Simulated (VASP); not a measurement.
A cell of BeO (wurtzite) near equilibrium:

```yaml
crystal:
  lattice:
    - [1.35689, -2.35020, 0.00000]
    - [1.35689, 2.35020, 0.00000]
    - [0.00000, 0.00000, 4.40516]
  atoms:
    - { symbol: Be, position: [0.66667, 0.33333, 0.50004] }
    - { symbol: Be, position: [0.33333, 0.66667, 0.00004] }
    - { symbol: O, position: [0.66667, 0.33333, 0.87796] }
    - { symbol: O, position: [0.33333, 0.66667, 0.37796] }
```

Calculation: PBE GGA, VASP's PBE PAW potentials (set 64) (plane waves; VASP).

| run | ΔE (meV/atom) | σxx | σyy | σzz | largest shear component, with its sign (GPa) | largest force (eV/Å) |
|---|---|---|---|---|---|---|
| as it is | 0.0 | -0.37 | -0.37 | -0.17 | 0.00 | 0.003 |
| after one change | 47.9 | 2.25 | 2.25 | 0.22 | 0.00 | 2.403 |
Stress is in GPa, positive when the cell is compressed.

Name the change that produced these shifts.
A) atom 4 (O) moved by 0.150 Å along z
B) atom 4 (O) moved by 0.150 Å along x
C) biaxial strain of -1.5 % in the yz plane
D) atom 3 (O) moved by 0.150 Å along x

A, atom 4 (O) moved by 0.150 Å along z

The compound is BeO in the wurtzite structure.
